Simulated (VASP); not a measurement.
Data:

```xyz
1
Lattice="0.0000 1.8113 1.8113 1.8113 0.0000 1.8113 1.8113 1.8113 0.0000" Properties=species:S:1:pos:R:3 pbc="T T T"
Fe     0.0000     0.0000     0.0000
```
Starting moments (μB, in the order of the record's atoms Fe): 4.0.

Method: PBEsol GGA, VASP's PBE PAW potentials (set 64) (plane waves; VASP). Numerical set-up: 400 eV cut-off, 16×16×16 Γ-centred mesh, first-order Methfessel-Paxton smearing of 0.10 eV, potentials Fe.

Energy and stress use the plane-wave basis of the starting cell.

The ions, cell shape and volume are relaxed. Which structure does the run end with?

```xyz
1
Lattice="0.0000 1.7008 1.7008 1.7008 0.0000 1.7008 1.7008 1.7008 0.0000" Properties=species:S:1:pos:R:3 pbc="T T T"
Fe     0.0000     0.0000     0.0000
```
Space group Fm-3m (225), at a tolerance of 0.03 Å. The cell ends with 0.00 μB, on the sites 0.00 μB.

How do energy and volume change from the first to the last step?

The energy (σ→0) changes by -141.5 meV/atom and the volume by -17.2 %, in 7 ionic steps.

| step | E(σ→0) (eV) | max force (eV/Å) | pressure (GPa) | volume (Å³) |
|---|---|---|---|---|
| 1 | -8.7179 | 0.000 | -7.21 | 11.89 |
| 2 | -8.7819 | 0.000 | -18.39 | 10.99 |
| 3 | -8.6463 | 0.000 | 61.09 | 8.57 |
| 4 | -8.8417 | 0.000 | -12.53 | 10.28 |
| 5 | -8.8289 | 0.000 | 19.75 | 9.32 |
| 6 | -8.8592 | 0.000 | -1.08 | 9.88 |
| 7 | -8.8593 | 0.000 | 0.14 | 9.84 |

The structure comes from a measured Fe entry (Fm-3m) of the Crystallography Open Database, whose conditions weren't checked. This run relaxes it. Symmetry was kept, so distortions that lower it aren't found.
